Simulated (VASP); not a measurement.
# Sr3Hg (Pm-3m) in VASP: notebook, part 2 of 2

VASP 6.6.1. Earlier steps stand in the parts before.

## (3) Single point, PBEsol

This run uses another cell than the first one, of 38.41 Å³/atom.

Contents of INCAR:

```
PREC     = Accurate       # precision mode
ENCUT    = 520            # plane-wave cutoff, eV
EDIFF    = 1E-7           # SCF threshold, eV
ISMEAR   = -1             # smearing method
SIGMA    = 0.1            # smearing width, eV
LREAL    = F              # projectors in reciprocal space
LASPH    = T              # aspherical terms in the spheres
NELM     = 100            # most SCF steps
ALGO     = Normal         # electronic algorithm
ISIF     = 2              # what is computed and relaxed
LWAVE    = F              # write WAVECAR
LCHARG   = F              # write CHGCAR
GGA      = PS             # functional
NBANDS   = 29             # bands
```

Contents of KPOINTS:

```
Automatic mesh
0
Gamma
  9 9 9
```

Contents of POSCAR:

```
Sr3Hg
1.0
    5.3558780975      0.0000000000      0.0000000000
    0.0000000000      5.3558780975      0.0000000000
    0.0000000000      0.0000000000      5.3558780975
Hg Sr
1 3
Direct
    0.0000000000      0.0000000000      0.0000000000
    0.0000000000      0.5000000000      0.5000000000
    0.5000000000      0.0000000000      0.5000000000
    0.5000000000      0.5000000000      0.0000000000
```

Potentials or basis: VASP PAW PBE potentials, release 64 (Hg, Sr_sv).

Started as:

```bash
> cat potpaw_PBE.64/Hg/POTCAR potpaw_PBE.64/Sr_sv/POTCAR > POTCAR
> mpirun -np 1 vasp_std > vasp.out
```

OUTCAR:

```text
PREC = Accurate
   ENCUT = 520
   EDIFF = 1E-7
   ISMEAR = -1
   LREAL = F
   LASPH = T
   NELM = 100
   ISIF = 2
   GGA = PS

 ion  position               nearest neighbor table
   1  0.000  0.000  0.000-   2 3.79   3 3.79   4 3.79   2 3.79   3 3.79   2 3.79   4 3.79   2 3.79
                             3 3.79   4 3.79   3 3.79   4 3.79
   2  0.000  0.500  0.500-   1 3.79   3 3.79   4 3.79   1 3.79   4 3.79   1 3.79   3 3.79   1 3.79
                             3 3.79   4 3.79   4 3.79   3 3.79
   3  0.500  0.000  0.500-   1 3.79   2 3.79   4 3.79   1 3.79   4 3.79   2 3.79   4 3.79   4 3.79
[... 973 lines left out ...]
  -------------------------------------------------------------------------------------
  Total        0.0266992      0.0266992      0.0266992      0.0000000      0.0000000     -0.0000000
  in kB        0.2784302      0.2784302      0.2784302      0.0000000      0.0000000     -0.0000000
  external PRESSURE =       0.2784302 kB  Pullay stress =       0.0000000 kB

 VOLUME and BASIS-vectors are now :
 -----------------------------------------------------------------------------
  energy-cutoff  :      520.00
  volume of cell :      153.64
      direct lattice vectors                 reciprocal lattice vectors
     5.355878097  0.000000000  0.000000000     0.186710747  0.000000000  0.000000000
     0.000000000  5.355878097  0.000000000     0.000000000  0.186710747  0.000000000
     0.000000000  0.000000000  5.355878097     0.000000000  0.000000000  0.186710747

 POSITION                                       TOTAL-FORCE (eV/Angst)
 -----------------------------------------------------------------------------------
      0.00000      0.00000      0.00000         0.000000      0.000000      0.000000
      0.00000      2.67794      2.67794         0.000000      0.000000      0.000000
      2.67794      0.00000      2.67794         0.000000      0.000000      0.000000
      2.67794      2.67794      0.00000         0.000000      0.000000      0.000000
 -----------------------------------------------------------------------------------
    total drift:                                0.000000     -0.000000     -0.000000

  FREE ENERGIE OF THE ION-ELECTRON SYSTEM (eV)
  ---------------------------------------------------
  free  energy   TOTEN  =        -6.6776690471 eV

  energy  without entropy=       -6.4895865000  energy(sigma->0) =       -6.58362777
```

OSZICAR:

```text
N       E                     dE             d eps       ncg     rms          rms(c)
DAV:   1     0.281060341837E+03    0.28106E+03   -0.20133E+04  2030   0.130E+03
DAV:   2     0.155214931585E+02   -0.26554E+03   -0.25858E+03  2221   0.316E+02
DAV:   3    -0.607975992368E+01   -0.21601E+02   -0.21340E+02  3205   0.684E+01
DAV:   4    -0.701945305818E+01   -0.93969E+00   -0.93601E+00  2928   0.118E+01
DAV:   5    -0.705041627284E+01   -0.30963E-01   -0.30954E-01  2925   0.187E+00    0.263E+01
DAV:   6    -0.669540814502E+01    0.35501E+00   -0.13830E+00  2365   0.527E+00    0.141E+01
DAV:   7    -0.667995868739E+01    0.15449E-01   -0.12147E-01  3055   0.179E+00    0.253E+00
DAV:   8    -0.667740138820E+01    0.25573E-02   -0.16897E-02  3032   0.572E-01    0.367E-01
DAV:   9    -0.667757302967E+01   -0.17164E-03   -0.16609E-03  2884   0.173E-01    0.130E-01
DAV:  10    -0.667766075037E+01   -0.87721E-04   -0.10304E-04  2869   0.487E-02    0.374E-02
DAV:  11    -0.667766850956E+01   -0.77592E-05   -0.18409E-05  2620   0.187E-02    0.651E-03
DAV:  12    -0.667766905747E+01   -0.54792E-06   -0.14655E-06  2852   0.582E-03    0.467E-03
DAV:  13    -0.667766904714E+01    0.10338E-07   -0.37008E-07  1986   0.208E-03
   1 F= -.66776690E+01 E0= -.65836278E+01  d E =-.188083E+00
```

It took 2.7 min on 1 thread of Intel Xeon 8259CL, shared host; peak memory 0.33 GiB.

Results:

```
Free energy            : -6.6777 eV
Pressure               : 0.0 GPa
Band gap on the k mesh : zero (bands 21 and 22 overlap by 0.60 eV)
```

Caveat: the PAW data sets were made with another functional, which shifts forces and pressure a little; spin-orbit coupling is left out, which moves the levels of the heavy elements.

## (4) Single point, PBEsol

This run uses another cell than the first one, of 38.41 Å³/atom.

Contents of INCAR:

```
SYSTEM = Sr3Hg
  PREC = Accurate
  ENCUT = 520
  EDIFF = 1E-6
  ISMEAR = -1
  SIGMA = 0.1
  LREAL = .FALSE.
  LASPH = .TRUE.
  NELM = 60
  ALGO = Normal
  ISIF = 2
  LWAVE = .FALSE.
  LCHARG = .FALSE.
  GGA = PS
  NBANDS = 29
```

Contents of KPOINTS:

```
Automatic mesh
0
G
  9 9 9
  0 0 0
```

POSCAR is that of step 3.

Started as:

```bash
> cat potpaw_PBE.64/Hg/POTCAR potpaw_PBE.64/Sr_sv/POTCAR > POTCAR
> mpirun -np 1 vasp_std > vasp.out
```

Wall time 2.1 min (1 thread of Intel Xeon 8259CL, shared host); peak memory 0.33 GiB.

Results (log left out):

| Item | Value |
| --- | --- |
| Free energy | -6.6777 eV |
| Pressure | 0.0 GPa |
| Band gap on the k mesh | zero (bands 21 and 22 overlap by 0.60 eV) |

Levels at points of the mesh, in eV from the Fermi level:
```
           k point  band 19  band 20  band 21  band 22  band 23  band 24
(0.00, 0.00, 0.00)    -1.92     0.32     0.32     0.81     0.81     0.81
```

Caveat: the PAW data sets were made with another functional, which shifts forces and pressure a little; spin-orbit coupling is left out, which moves the levels of the heavy elements.

## (5) Single point, PBEsol

This run uses another cell than the first one, of 38.79 Å³/atom.

Contents of INCAR:

```
SYSTEM = Sr3Hg
  ALGO = Normal
  EDIFF = 1E-6
  ENCUT = 520
  GGA = PS
  ISIF = 2
  ISMEAR = -1
  LASPH = .True.
  LCHARG = .False.
  LREAL = .False.
  LWAVE = .False.
  NBANDS = 29
  NELM = 80
  PREC = Accurate
  SIGMA = 0.1
```

Contents of KPOINTS:

```
k-points
0
Gamma
  9 9 9
  0 0 0
```

Contents of POSCAR:

```
Sr3Hg
1.0
    5.3736718431      0.0000000000      0.0000000000
    0.0000000000      5.3736718431      0.0000000000
    0.0000000000      0.0000000000      5.3736718431
Hg Sr
1 3
Direct
    0.0000000000      0.0000000000      0.0000000000
    0.0000000000      0.5000000000      0.5000000000
    0.5000000000      0.0000000000      0.5000000000
    0.5000000000      0.5000000000      0.0000000000
```

Started as:

```bash
> cat potpaw_PBE.64/Hg/POTCAR potpaw_PBE.64/Sr_sv/POTCAR > POTCAR
> mpirun -np 1 vasp_std > vasp.out
```

Run time: 2.4 min. Hardware: 1 thread of Intel Xeon 8259CL, shared host; peak memory 0.33 GiB.

Results (log left out):

* Free energy: -6.6774 eV
* Pressure: -0.1 GPa
* Band gap on the k mesh: zero (bands 21 and 22 overlap by 0.59 eV)

Levels at points of the mesh, in eV from the Fermi level:
```csv
k point,band 17,band 18,band 19,band 20,band 21,band 22,band 23,band 24,band 25,band 26
"(0.00, 0.00, 0.00)",-6.77,-5.55,-1.91,0.32,0.32,0.82,0.82,0.82,1.18,1.18
```

Caveat: the PAW data sets were made with another functional, which shifts forces and pressure a little; spin-orbit coupling is left out, which moves the levels of the heavy elements.

## (6) Summary

| cell | gap on the mesh (eV) | pressure (GPa) |
| --- | --- | --- |
| a = 5.338 Å, 4 atoms | none | 0.2 |
| a = 5.356 Å, 4 atoms | none | 0.0 |
| a = 5.374 Å, 4 atoms | none | -0.1 |

Alike in all rows: task single point; level PBEsol; potentials or basis VASP PAW PBE potentials, release 64 (Hg, Sr_sv); no spin polarisation; k mesh 9 × 9 × 9; cutoff (eV) 520; smearing fermi-dirac 0.1 eV.

Caveats: the PAW data sets were made with another functional, which shifts forces and pressure a little; spin-orbit coupling is left out, which moves the levels of the heavy elements.

Absolute energies hang on the potentials; compare differences alone.
